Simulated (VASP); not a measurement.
Method: PBEsol GGA, VASP's PBE PAW potentials (set 64) (plane waves; VASP).

Input for VASP

File POSCAR:
```
MnF2
1.0
  4.4504242602   0.0000000000   0.0000000000
  0.0000000000   4.4504242602   0.0000000000
  0.0000000000   0.0000000000   3.1784000375
Mn F
2 4
Cart
  0.0000000000   0.0000000000   0.0000000000
  2.2252121301   2.2252121301   1.5892000187
  1.3561748956   1.3561748956   0.0000000000
  3.5813870257   0.8690372345   1.5892000187
  0.8690372345   3.5813870257   1.5892000187
  3.0942493646   3.0942493646   0.0000000000
```

**INCAR**
```
SYSTEM = MnF2
PREC = Accurate
ENCUT = 620
EDIFF = 1E-6
NELM = 100
ALGO = Normal
LREAL = .FALSE.
LASPH = .TRUE.
ISMEAR = 0
SIGMA = 0.05
GGA = PS
LMAXMIX = 4
ISPIN = 2
MAGMOM = 4.5 -4.5 -0.0 0.0 0.0 -0.0
LORBIT = 10
LWAVE = .FALSE.
LCHARG = .FALSE.
IBRION = 2
ISIF = 3
NSW = 40
EDIFFG = -0.02
PSTRESS = 300
```

KPOINTS:
```
Automatic mesh
0
Gamma
5 5 7
0 0 0
```

POTCAR, in this order: Mn_pv F (PBE.64 set). Program: vasp_std.

Output

**OSZICAR**
```
       N       E                     dE             d eps       ncg     rms          rms(c)
DAV:   1     0.792442174002E+03    0.79244E+03   -0.34507E+04  3112   0.228E+03
DAV:   2     0.381513712815E+02   -0.75429E+03   -0.72707E+03  3344   0.625E+02
DAV:   3    -0.397769970645E+02   -0.77928E+02   -0.76788E+02  3456   0.205E+02
DAV:   4    -0.421933689806E+02   -0.24164E+01   -0.23856E+01  3632   0.336E+01
DAV:   5    -0.422355834039E+02   -0.42214E-01   -0.42203E-01  3264   0.484E+00    0.301E+01
DAV:   6    -0.394789180339E+02    0.27567E+01   -0.18391E+01  3888   0.357E+01    0.206E+01
DAV:   7    -0.395238367498E+02   -0.44919E-01   -0.14690E+00  3240   0.108E+01    0.127E+01
DAV:   8    -0.393072928116E+02    0.21654E+00   -0.50456E-01  3128   0.699E+00    0.362E+00
DAV:   9    -0.396113797289E+02   -0.30409E+00   -0.15618E-01  3488   0.440E+00    0.101E+00
DAV:  10    -0.396139645083E+02   -0.25848E-02   -0.14781E-02  3464   0.881E-01    0.136E-01
DAV:  11    -0.396140833392E+02   -0.11883E-03   -0.31469E-04  3512   0.166E-01    0.717E-02
DAV:  12    -0.396141628253E+02   -0.79486E-04   -0.55047E-05  3336   0.569E-02    0.313E-02
DAV:  13    -0.396141863827E+02   -0.23557E-04   -0.20163E-05  3312   0.317E-02    0.222E-02
DAV:  14    -0.396141860678E+02    0.31495E-06   -0.19231E-06  2320   0.115E-02
   1 F= -.27826677E+02 E0= -.27826677E+02  d E =-.278267E+02  mag=    -0.0000
```

**OUTCAR**
```
------------------------ aborting loop because EDIFF is reached ----------------------------------------
  FORCE on cell =-STRESS in cart. coord.  units (eV):
  Direction    XX          YY          ZZ          XY          YZ          ZX
  --------------------------------------------------------------------------------------
  Total       11.7794079     11.7794079     11.8312567     -0.0000000      0.0000000      0.0000000
  in kB      299.7938078    299.7938078    301.1133933     -0.0000000      0.0000000      0.0000000
  external PRESSURE =       0.2336696 kB  Pullay stress =     300.0000000 kB
  volume of cell :       62.95
      direct lattice vectors                 reciprocal lattice vectors
     4.450424260  0.000000000  0.000000000     0.224697679  0.000000000  0.000000000
     0.000000000  4.450424260  0.000000000     0.000000000  0.224697679  0.000000000
     0.000000000  0.000000000  3.178400037     0.000000000  0.000000000  0.314623706
 POSITION                                       TOTAL-FORCE (eV/Angst)
 -----------------------------------------------------------------------------------
      0.00000      0.00000      0.00000        -0.000000     -0.000000      0.000000
      2.22521      2.22521      1.58920        -0.000000     -0.000000      0.000000
      1.35617      1.35617      0.00000        -0.010302     -0.010302      0.000000
      3.58139      0.86904      1.58920        -0.010302      0.010302     -0.000000
      0.86904      3.58139      1.58920         0.010302     -0.010302      0.000000
      3.09425      3.09425      0.00000         0.010302      0.010302     -0.000000
 -----------------------------------------------------------------------------------
    total drift:                                0.000000      0.000000      0.000000
  FREE ENERGIE OF THE ION-ELECTRON SYSTEM (eV)
  ---------------------------------------------------
  free  energy   TOTEN  =       -39.6141860678 eV

  energy  without entropy=      -39.6141860677  energy(sigma->0) =      -39.61418607
  enthalpy is  TOTEN    =       -27.8266765006 eV   P V=       11.7875095672

 total charge

# of ion       s       p       d       tot
------------------------------------------
    1        0.218   6.238   5.100  11.556
    2        0.218   6.238   5.100  11.556
    3        1.734   4.402   0.000   6.136
    4        1.734   4.402   0.000   6.136
    5        1.734   4.402   0.000   6.136
    6        1.734   4.402   0.000   6.136
--------------------------------------------------
tot          7.371  30.085  10.200  47.656

 magnetization (x)

# of ion       s       p       d       tot
------------------------------------------
    1        0.018   0.020   4.363   4.401
    2       -0.018  -0.020  -4.363  -4.401
    3       -0.004  -0.023   0.000  -0.028
    4        0.004   0.023   0.000   0.028
    5        0.004   0.023   0.000   0.028
    6       -0.004  -0.023   0.000  -0.028
--------------------------------------------------
tot          0.000   0.000   0.000   0.000

 reached required accuracy - stopping structural energy minimisation
```
(Selected blocks of OUTCAR.)

File OUTCAR:
```
 val. band max:        5.9360917059   @ k =   0.4000   0.2000   0.4286

 cond. band min:       7.3403745802   @ k =   0.0000   0.0000   0.0000


 Fermi energy:         6.1502167149

 spin component 1

 k-point     1 :       0.0000    0.0000    0.0000
  band No.  band energies     occupation
      1     -44.0290      1.00000
      2     -43.9427      1.00000
      3     -43.9032      1.00000
      4     -39.3097      1.00000
      5     -39.2371      1.00000
      6     -39.2008      1.00000
      7     -20.4732      1.00000
      8     -19.6078      1.00000
      9     -19.4443      1.00000
     10     -19.3873      1.00000
     11      -4.1421      1.00000
     12      -3.0975      1.00000
     13      -2.7614      1.00000
     14      -2.3008      1.00000
     15      -1.8672      1.00000
     16      -1.7962      1.00000
     17      -1.5863      1.00000
     18      -1.5092      1.00000
     19      -0.4791      1.00000
     20       0.0127      1.00000
     21       0.0186      1.00000
     22       0.2906      1.00000
     23       3.4915      1.00000
     24       3.8414      1.00000
     25       4.0745      1.00000
     26       5.3664      1.00000
     27       5.5187      1.00000
     28       7.3404      0.00000
     29       7.9835      0.00000
     30       8.2427      0.00000
     31       8.2811      0.00000
     32       9.6305      0.00000

 k-point     2 :       0.2000    0.0000    0.0000
  band No.  band energies     occupation
      1     -44.0291      1.00000
      2     -43.9428      1.00000
      3     -43.9032      1.00000
      4     -39.3099      1.00000
      5     -39.2373      1.00000
      6     -39.2008      1.00000
      7     -20.3884      1.00000
      8     -19.6598      1.00000
      9     -19.4684      1.00000
     10     -19.4101      1.00000
     11      -3.9382      1.00000
     12      -3.0566      1.00000
     13      -2.6148      1.00000
     14      -2.3201      1.00000
...
```

The compound is MnF2 in the rutile structure. It was relaxed first under an external pressure of 30 GPa. Real MnF2 turns into denser phases well below this pressure, so this is a hypothetical compressed rutile cell, kept in that structure by its symmetry.
